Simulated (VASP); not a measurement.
Method: PBEsol GGA, VASP's PBE PAW potentials (set 64) (plane waves; VASP).

VASP ran on this input.

INCAR:
```
SYSTEM = MoSe2
PREC = Accurate
ENCUT = 400
EDIFF = 1E-7
NELM = 100
ALGO = Normal
LREAL = .FALSE.
LASPH = .TRUE.
ISMEAR = -5
GGA = PS
LMAXMIX = 4
LWAVE = .FALSE.
LCHARG = .TRUE.
LORBIT = 11
NEDOS = 601
ISIF = 2
LEFG = .TRUE.
```

POSCAR:
```
MoSe2
1
    3.2671290302    -0.0000000000    -0.0000000000
   -1.6335645151     2.8294164260     0.0000000000
    0.0000000000     0.0000000000    22.0122403051
Mo Se
2 4
Direct
  0.6666670000   0.3333330000   0.1472527829
  0.3333330000   0.6666670000   0.8527472171
  0.3333330000   0.6666670000   0.2229046134
  0.6666670000   0.3333330000   0.7770953866
  0.6666670000   0.3333330000   0.9285425705
  0.3333330000   0.6666670000   0.0714574295
```

### KPOINTS
```
Automatic mesh
0
Gamma
9 9 2
0 0 0
```

POTCAR, in this order: Mo_sv Se (PBE.64 set). Program: vasp_std.

The cell holds a wide vacuum, so values per volume refer to the whole cell.

Question: Estimate the energy per atom (σ→0).

Answer: 
```
Quantity                               Result
---------------------  ----------------------
energy per atom (σ→0)  -695.0 kJ/mol of atoms
```

OSZICAR:
```
...
DAV:  17    -0.432182038885E+02   -0.12309E-03   -0.68878E-06  1868   0.105E-02    0.410E-03
DAV:  18    -0.432182455718E+02   -0.41683E-04   -0.15290E-06  1687   0.576E-03    0.177E-03
DAV:  19    -0.432182719798E+02   -0.26408E-04   -0.97450E-07  1468   0.368E-03    0.620E-04
DAV:  20    -0.432182745536E+02   -0.25738E-05   -0.76356E-08  1348   0.117E-03    0.374E-04
DAV:  21    -0.432182761582E+02   -0.16046E-05   -0.69190E-08  1225   0.862E-04    0.955E-05
DAV:  22    -0.432182762614E+02   -0.10319E-06   -0.59725E-09  1164   0.310E-04    0.779E-05
DAV:  23    -0.432182763029E+02   -0.41524E-07   -0.27564E-09  1066   0.165E-04
   1 F= -.43218276E+02 E0= -.43218276E+02  d E =0.000000E+00
```

The cell is a sheet with vacuum, built from a database entry that may be metastable or hypothetical.
